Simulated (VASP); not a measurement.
VASP runs on TiSb2 (space group I4/mcm) share one base input (PBEsol GGA, plane waves, VASP's PBE PAW potentials (set 64)) and change the settings named in each case.

### POSCAR
```
TiSb2
5.5554340
 -0.6032750997   0.6032750997   0.5216496137
  0.6032750997  -0.6032750997   0.5216496137
  0.6032750997   0.6032750997  -0.5216496137
Ti Sb
2 4
Direct
  0.2500000000   0.2500000000   0.0000000000
  0.7500000000   0.7500000000   0.0000000000
  0.6520400000   0.8479600000   0.5000000000
  0.3479600000   0.1520400000   0.5000000000
  0.8479600000   0.3479600000   0.1959200000
  0.1520400000   0.6520400000   0.8040800000
```

### KPOINTS
```
Automatic mesh
0
Gamma
5 5 5
0 0 0
```

**INCAR**
```
# general
SYSTEM  = TiSb2
PREC    = Accurate
ENCUT   = 300
LREAL   = .False.
LASPH   = .True.

# electronic loop
EDIFF   = 1E-6
NELM    = 100
ALGO    = Normal
LMAXMIX = 4

# smearing
ISMEAR  = -1
SIGMA   = 0.1

# functional
GGA     = PS

# ions
ISIF    = 2

# output
LWAVE   = .False.
LCHARG  = .False.
```

POTCAR, in this order: Ti_sv Sb (PBE.64 set). Program: vasp_std.

```csv
change,E(σ→0) (eV/atom),pressure (GPa),largest force (eV/Å),−TS (eV)
base run,-6.2826,-3.14,0.125,-0.0652
"GGA removed, POTCAR Ti_sv Sb (LDA.64 set)",-6.5255,(withheld),(withheld),(withheld)
"GGA_COMPAT = .FALSE., LNONCOLLINEAR = .TRUE., LSORBIT = .TRUE., MAGMOM = 0.0 0.0 0.0 0.0 0.0 0.0 0.0 0.0 0.0 0.0 0.0 0.0 0.0 0.0 0.0 0.0 0.0 0.0, program vasp_ncl",-6.3245,-3.07,0.131,-0.0669
KPOINTS 2×2×2 Γ-centred mesh,-6.2098,-1.66,0.062,-0.0840
```

**Question.** Some entries are withheld; supply them.

**Answer.** 
- GGA removed, POTCAR Ti_sv Sb (LDA.64 set), pressure (GPa): -5.29
- GGA removed, POTCAR Ti_sv Sb (LDA.64 set), largest force (eV/Å): 0.141
- GGA removed, POTCAR Ti_sv Sb (LDA.64 set), −TS (eV): -0.0651

Energies of different potentials or functionals have different zeros.  Unless said otherwise, spin-orbit coupling is left out, though it shifts the bands of the heavy elements here. At 300 eV the pressure can carry a Pulay error.

Left out are runs that ran out of time, are held back, or changed the cell or the kind of run, fixed moments of cells without a moment, rows past the twelfth, gaps on odd meshes, pressures of charged cells and columns that move by less than the noise.

The structure comes from a computed database's TiSb2 entry (I4/mcm); how it stands against other phases isn't given here. The cell was not relaxed at this level, forces remain on its atoms.
